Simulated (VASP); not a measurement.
# Ni5C2 in VASP: a series of runs, part 2 of 2

VASP 6.6.1. The steps go on from the part before.

## Step 3: Single point, optB86b-vdW, collinear spin, ferromagnetic start

File INCAR:

```
SYSTEM = Ni5C2
PREC     = Accurate       ! precision mode
ENCUT    = 520            ! plane-wave cutoff, eV
EDIFF    = 1E-6           ! SCF threshold, eV
ISMEAR   = -1             ! smearing method
SIGMA    = 0.05           ! smearing width, eV
LREAL    = .FALSE.        ! projectors in reciprocal space
LASPH    = .TRUE.         ! aspherical terms in the spheres
NELM     = 100            ! most SCF steps
ALGO     = Normal         ! electronic algorithm
ISIF     = 2              ! what is computed and relaxed
LWAVE    = .FALSE.        ! write WAVECAR
LCHARG   = .FALSE.        ! write CHGCAR
ISPIN    = 2              ! spin polarisation
MAGMOM   = 1 1 1 1 1 0 0  ! initial moments
LORBIT   = 11             ! projections on sites
LMAXMIX  = 4              ! l up to which the mixer works
GGA      = MK             ! functional
LUSE_VDW = .TRUE.       
AGGAC    = 0.0          
PARAM1   = 0.1234       
PARAM2   = 1.0
```

File KPOINTS:

```
Automatic mesh
0
G
  12 12 1
  0 0 0
```

File POSCAR:

```
Ni5C2
1.0
    2.4920000000      0.0000000000      0.0000000000
   -1.2460000000      2.1581353062      0.0000000000
    0.0000000000      0.0000000000     24.5360000000
Ni C
5 2
Direct
    0.0000000000      0.0000000000      0.2649168569
    0.3333333333      0.6666666667      0.3478154548
    0.6666666667      0.3333333333      0.4307140528
    0.0000000000      0.0000000000      0.5136126508
    0.3333333333      0.6666666667      0.5965112488
    0.3333333333      0.6666666667      0.7350831431
    0.6666666667      0.3333333333      0.7350831431
```

Potentials or basis: VASP PAW PBE potentials, release 64 (Ni, C).

Launch:

```
$ cat potpaw_PBE.64/Ni/POTCAR potpaw_PBE.64/C/POTCAR > POTCAR
$ mpirun -np 1 vasp_std > vasp.out
```

OUTCAR:

```text
SYSTEM = Ni5C2
   PREC = Accurate
   ENCUT = 520
   EDIFF = 1E-6
   ISMEAR = -1
   LREAL = .FALSE.
   LASPH = .TRUE.
   NELM = 100
   ISIF = 2
   ISPIN = 2
   LORBIT = 11
   GGA = MK

 ion  position               nearest neighbor table
   1  0.000  0.000  0.265-   2 2.49   2 2.49   2 2.49
   2  0.333  0.667  0.348-   1 2.49   1 2.49   1 2.49   3 2.49   3 2.49   3 2.49
   3  0.667  0.333  0.431-   2 2.49   4 2.49   2 2.49   4 2.49   4 2.49   2 2.49
   4  0.000  0.000  0.514-   3 2.49   5 2.49   5 2.49   3 2.49   3 2.49   5 2.49
   5  0.333  0.667  0.597-   4 2.49   4 2.49   4 2.49
   6  0.333  0.667  0.735-   7 1.44   7 1.44   7 1.44
   7  0.667  0.333  0.735-   6 1.44   6 1.44   6 1.44

  LATTYP: Found a hexagonal cell.
 ALAT       =     2.4920000000
 C/A-ratio  =     9.8459069021

  Lattice vectors:

 A1 = (   2.4920000000,   0.0000000000,   0.0000000000)
 A2 = (  -1.2460000000,   2.1581353062,   0.0000000000)
 A3 = (   0.0000000000,   0.0000000000,  24.5360000000)

Analysis of symmetry for initial positions (statically):
=====================================================================
 Subroutine PRICEL returns:
 Original cell was already a primitive cell.

 Routine SETGRP: Setting up the symmetry group for a
 hexagonal supercell.

 Subroutine GETGRP returns: Found  6 space group operations
 (whereof  6 operations were pure point group operations)
 out of a pool of 24 trial point group operations.

The static configuration has the point symmetry C_3v.

Analysis of symmetry for dynamics (positions and initial velocities):
=====================================================================
 Subroutine PRICEL returns:
 Original cell was already a primitive cell.

 Routine SETGRP: Setting up the symmetry group for a
 hexagonal supercell.

 Subroutine GETGRP returns: Found  6 space group operations
 (whereof  6 operations were pure point group operations)
 out of a pool of 24 trial point group operations.

The dynamic configuration has the point symmetry C_3v.

Analysis of structural, dynamic, and magnetic symmetry:
=====================================================================
 Subroutine PRICEL returns:
 Original cell was already a primitive cell.

 Routine SETGRP: Setting up the symmetry group for a
 hexagonal supercell.

 Subroutine GETGRP returns: Found  6 space group operations
 (whereof  6 operations were pure point group operations)
 out of a pool of 24 trial point group operations.

The overall configuration has the point symmetry C_3v.

 Subroutine INISYM returns: Found  6 space group operations
 (whereof  6 operations are pure point group operations),
 and found     1 'primitive' translations

----------------------------------------------------------------------------------------

                                     Primitive cell

  volume of cell :     131.9564

  direct lattice vectors                    reciprocal lattice vectors
     2.492000000  0.000000000  0.000000000     0.401284109  0.231681488  0.000000000
    -1.246000000  2.158135306  0.000000000     0.000000000  0.463362977  0.000000000
[... 95 lines left out ...]
   ISIF   =      2    stress and relaxation
   ISYM   =      2    0-nonsym 1-usesym 2-fastsym
   POTIM  = 0.5000    time-step for ionic-motion
   TEBEG  =    0.0;   TEEND  =   0.0 temperature during run
   PSTRESS=    0.0 pullay stress
   NELECT =      58.0000    total number of electrons
   NUPDOWN=      -1.0000    fix difference up-down
   EMIN   =  10.00;   EMAX   =-10.00  energy-range for DOS
   EFERMI =   0.00;   METHOD = LEGACY
   ISMEAR =    -1;   SIGMA  =   0.05  broadening in eV -4-tet -1-fermi 0-gaus
   EFERMI_NEDOS =   21; number of points for ismear=-14 and -15
   IALGO  =     38    algorithm
   IMIX   =      4    mixing-type and parameters
     AMIX     =   0.40;   BMIX     =  1.00
     AMIX_MAG =   1.60;   BMIX_MAG =  1.00
  volume/ion in A,a.u.               =      18.85       127.21
  Fermi-wavevector in a.u.,A,eV,Ry     =   1.244727  2.352192 21.080112  1.549345
  Thomas-Fermi vector in A             =   2.378981
   LORBIT       =     11    0 simple, 1 ext, 2 COOP (PROOUT), +10 PAW based schemes
   GGA     = MK    functional components
   LHFCALC =     F    Hartree Fock is set to
   AEXX    =    0.0000 exact exchange contribution
   IVDW_NL    =     1    kernel type
   BPARAM     = 6.3000
   IVDW    =     0    specifies the selected vdW correction
   LEPSILON=     F    determine dielectric tensor
   LRPA    =     F    only Hartree local field effects (RPA)
 spin polarized calculation
  energy-cutoff  :      520.00
  volume of cell :      131.96
 maximum number of plane-waves:      3607
 NGX is ok and might be reduce to    20
   NGX =  9   NGY =  9   NGZ = 91

 number of electron      58.0000002 magnetization       3.3167206

 Free energy of the ion-electron system (eV)
  ---------------------------------------------------
  ext. energy  EPLUGINS =         0.00000000
  ---------------------------------------------------
  free energy    TOTEN  =       -29.16376585 eV

  energy without entropy =      -29.08387935  energy(sigma->0) =      -29.12382260

 E-fermi :   2.2305     XC(G=0):  -7.8799

 val. band max:        2.2303061431   @ k =   0.0000   0.0000   0.0000
 cond. band min:       2.2306297411   @ k =   0.1667   0.0000   0.0000
 fundamental gap:      0.0003235981
 Fermi energy:         2.2305186964

 spin component 1

 k-point     1 :       0.0000    0.0000    0.0000
  band No.  band energies     occupation
      1     -16.9722      1.00000
      2      -6.3921      1.00000
      3      -5.5190      1.00000
      4      -5.2052      1.00000
      5      -4.0868      1.00000
      6      -2.9206      1.00000
[... 749 lines left out ...]
     36       8.0995      0.00000
     37       9.1787      0.00000
 Fermi energy:         2.2305186964

 spin component 2

 k-point     1 :       0.0000    0.0000    0.0000
  band No.  band energies     occupation
      1     -16.9719      1.00000
      2      -6.4107      1.00000
      3      -5.5326      1.00000
      4      -5.2095      1.00000
      5      -4.0688      1.00000
      6      -2.7582      1.00000
[... 749 lines left out ...]
     36       8.3276      0.00000
     37       9.4282      0.00000

------------------------ aborting loop because EDIFF is reached ----------------------------------------

  FORCE on cell =-STRESS in cart. coord.  units (eV):
  Direction    XX          YY          ZZ          XY          YZ          ZX
  --------------------------------------------------------------------------------------
  -------------------------------------------------------------------------------------
  Total       -4.8114931     -4.8114931     -2.3961636      0.0000000     -0.0000000     -0.0000000
  in kB      -58.4197879    -58.4197879    -29.0935409      0.0000000     -0.0000000     -0.0000000
  external PRESSURE =     -48.6443722 kB  Pullay stress =       0.0000000 kB

 VOLUME and BASIS-vectors are now :
 -----------------------------------------------------------------------------
  energy-cutoff  :      520.00
  volume of cell :      131.96
      direct lattice vectors                 reciprocal lattice vectors
     2.492000000  0.000000000  0.000000000     0.401284109  0.231681488  0.000000000
    -1.246000000  2.158135306  0.000000000     0.000000000  0.463362977  0.000000000
     0.000000000  0.000000000 24.536000000     0.000000000  0.000000000  0.040756440

 POSITION                                       TOTAL-FORCE (eV/Angst)
 -----------------------------------------------------------------------------------
      0.00000      0.00000      6.50000        -0.000000      0.000000      0.327404
     -0.00000      1.43876      8.53400         0.000000     -0.000000     -0.112056
      1.24600      0.71938     10.56800        -0.000000      0.000000      0.001713
      0.00000      0.00000     12.60200        -0.000000      0.000000      0.107175
     -0.00000      1.43876     14.63600        -0.000000     -0.000000     -0.274737
     -0.00000      1.43876     18.03600         0.000000      0.000000     -0.038289
      1.24600      0.71938     18.03600        -0.000000      0.000000     -0.011210
 -----------------------------------------------------------------------------------
    total drift:                                0.000001     -0.000001     -0.002293

  FREE ENERGIE OF THE ION-ELECTRON SYSTEM (eV)
  ---------------------------------------------------
  free  energy   TOTEN  =       -29.1637658497 eV

  energy  without entropy=      -29.0838793537  energy(sigma->0) =      -29.12382260

Total vdW correction in eV:     10.6807367

 total charge

# of ion       s       p       d       tot
------------------------------------------
    1        0.488   0.374   8.315   9.177
    2        0.493   0.488   8.325   9.306
    3        0.499   0.491   8.323   9.313
    4        0.493   0.488   8.325   9.306
    5        0.489   0.376   8.318   9.183
    6        0.854   1.755   0.000   2.608
    7        0.854   1.753   0.000   2.607
--------------------------------------------------
tot          4.170   5.724  41.606  51.500

 magnetization (x)

# of ion       s       p       d       tot
------------------------------------------
    1       -0.004  -0.022   0.697   0.671
    2       -0.007  -0.024   0.720   0.689
    3       -0.005  -0.023   0.692   0.663
    4       -0.007  -0.024   0.720   0.688
    5       -0.004  -0.022   0.689   0.663
    6       -0.000  -0.002   0.000  -0.003
    7        0.000   0.003   0.000   0.003
--------------------------------------------------
tot         -0.029  -0.114   3.518   3.375
```

Wall time 15 min (1 thread of Intel Xeon Platinum 8259CL at 2.50GHz (Skylake/Cascade Lake), shared host); peak memory 0.79 GiB.

Results:

| Quantity | Value |
| --- | --- |
| Free energy | -29.1638 eV |
| Largest force | 0.327 eV/Å |
| Band gap on the k mesh | none (metal or under the smearing width) |
| Net moment | 3.32 μB per cell |
| Site moments | Ni +0.67, +0.69, +0.66; C -0.00, +0.00 μB |
| Valence electrons inside the program's atomic spheres | Ni 9.18, 9.31; C 2.61 |

Forces in eV/Å, atoms in the order of the input:
```
Ni   0.000  0.000  0.327
Ni   0.000  0.000 -0.112
Ni   0.000  0.000  0.002
Ni   0.000  0.000  0.107
Ni   0.000  0.000 -0.275
C    0.000  0.000 -0.038
C    0.000  0.000 -0.011
```

Levels at points of the mesh, in eV from the Fermi level:
Spin up:
| k point | band 27 | band 28 | band 29 | band 30 | band 31 | band 32 | band 33 | band 34 | band 35 | band 36 |
| --- | --- | --- | --- | --- | --- | --- | --- | --- | --- | --- |
| (0.00, 0.00, 0.00) | -1.23 | -0.99 | -0.99 | -0.70 | -0.70 | -0.60 | -0.60 | -0.37 | 0.30 | 3.39 |
| (0.50, 0.00, 0.00) | -0.52 | -0.38 | -0.37 | 0.50 | 1.42 | 1.76 | 2.29 | 2.61 | 2.63 | 5.90 |
Spin down:
```tsv
k point	band 23	band 24	band 25	band 26	band 27	band 28	band 29	band 30
(0.00, 0.00, 0.00)	-1.33	-0.66	-0.66	-0.56	-0.56	-0.32	-0.32	-0.22
(0.50, 0.00, 0.00)	0.04	0.17	0.22	0.22	0.30	0.42	0.43	0.65
```

Caveat: the PAW data sets were made with another functional, which shifts forces and pressure a little.

## Step 4: Single point, rev-vdW-DF2, collinear spin, ferromagnetic start

Edit INCAR of step 3 so:

```diff
@@ -21,2 +21,3 @@
 PARAM1   = 0.1234       
-PARAM2   = 1.0
+PARAM2   = 0.711357     
+ZAB_VDW  = -1.8867
```

KPOINTS is that of step 3.

POSCAR is that of step 3.

Potentials or basis: VASP PAW PBE potentials, release 64 (Ni, C).

Launch:

```
$ cat potpaw_PBE.64/Ni/POTCAR potpaw_PBE.64/C/POTCAR > POTCAR
$ mpirun -np 1 vasp_std > vasp.out
```

OUTCAR:

```text
SYSTEM = Ni5C2
   PREC = Accurate
   ENCUT = 520
   EDIFF = 1E-6
   ISMEAR = -1
   LREAL = .FALSE.
   LASPH = .TRUE.
   NELM = 100
   ISIF = 2
   ISPIN = 2
   LORBIT = 11
   GGA = MK

 ion  position               nearest neighbor table
   1  0.000  0.000  0.265-   2 2.49   2 2.49   2 2.49
   2  0.333  0.667  0.348-   1 2.49   1 2.49   1 2.49   3 2.49   3 2.49   3 2.49
   3  0.667  0.333  0.431-   2 2.49   4 2.49   2 2.49   4 2.49   4 2.49   2 2.49
   4  0.000  0.000  0.514-   3 2.49   5 2.49   5 2.49   3 2.49   3 2.49   5 2.49
   5  0.333  0.667  0.597-   4 2.49   4 2.49   4 2.49
   6  0.333  0.667  0.735-   7 1.44   7 1.44   7 1.44
   7  0.667  0.333  0.735-   6 1.44   6 1.44   6 1.44

  LATTYP: Found a hexagonal cell.
 ALAT       =     2.4920000000
 C/A-ratio  =     9.8459069021
[... 1759 lines left out ...]
      1.24600      0.71938     10.56800         0.000000     -0.000000      0.001068
      0.00000      0.00000     12.60200         0.000000      0.000000      0.104854
     -0.00000      1.43876     14.63600        -0.000000      0.000000     -0.261536
     -0.00000      1.43876     18.03600         0.000000      0.000000     -0.035488
      1.24600      0.71938     18.03600         0.000000      0.000000     -0.006896
 -----------------------------------------------------------------------------------
    total drift:                                0.000001     -0.000001     -0.000364

  FREE ENERGIE OF THE ION-ELECTRON SYSTEM (eV)
  ---------------------------------------------------
  free  energy   TOTEN  =       -30.8252718633 eV

  energy  without entropy=      -30.7450653885  energy(sigma->0) =      -30.78516863

Total vdW correction in eV:      9.9200249

 total charge

# of ion       s       p       d       tot
------------------------------------------
    1        0.488   0.373   8.319   9.180
    2        0.493   0.487   8.328   9.308
    3        0.499   0.490   8.326   9.315
    4        0.493   0.487   8.328   9.308
    5        0.489   0.375   8.322   9.186
    6        0.852   1.756   0.000   2.608
    7        0.853   1.754   0.000   2.607
--------------------------------------------------
tot          4.167   5.722  41.623  51.513

 magnetization (x)

# of ion       s       p       d       tot
------------------------------------------
    1       -0.004  -0.021   0.692   0.667
    2       -0.007  -0.023   0.716   0.685
    3       -0.005  -0.023   0.688   0.660
    4       -0.007  -0.023   0.715   0.685
    5       -0.004  -0.021   0.683   0.658
    6       -0.000  -0.002   0.000  -0.003
    7        0.000   0.003   0.000   0.003
--------------------------------------------------
tot         -0.028  -0.112   3.495   3.356
```

It took 15 min on 1 thread of Intel Xeon Platinum 8259CL at 2.50GHz (Skylake/Cascade Lake), shared host; peak memory 0.78 GiB.

Results:

| Item | Value |
| --- | --- |
| Free energy | -30.8253 eV |
| Largest force | 0.308 eV/Å |
| Band gap on the k mesh | none (metal or under the smearing width) |
| Net moment | 3.30 μB per cell |
| Site moments | Ni +0.67, +0.69, +0.66; C -0.00, +0.00 μB |
| Valence electrons inside the program's atomic spheres | Ni 9.18, 9.31, 9.19; C 2.61 |

Forces in eV/Å, atoms in the order of the input:
```
Ni   0.000  0.000  0.308
Ni   0.000  0.000 -0.110
Ni   0.000  0.000  0.001
Ni   0.000  0.000  0.105
Ni   0.000  0.000 -0.262
C    0.000  0.000 -0.035
C    0.000  0.000 -0.007
```

Caveat: the PAW data sets were made with another functional, which shifts forces and pressure a little.

## Step 5: Summary

```csv
level,gap on the mesh (eV),moment (μB),largest force (eV/Å)
optB88-vdW,none,3.21,0.20
optB86b-vdW,none,3.32,0.33
rev-vdW-DF2,none,3.30,0.31
```

Alike in all rows: task single point; potentials or basis VASP PAW PBE potentials, release 64 (Ni, C); spin collinear, ferromagnetic start; cell as given; k mesh 12 × 12 × 1; cutoff (eV) 520; smearing fermi-dirac 0.05 eV.

Every run on the cell as given and a fine mesh finds a metal.

Caveats: the PAW data sets were made with another functional, which shifts forces and pressure a little.

Absolute energies hang on the potentials; compare differences alone.
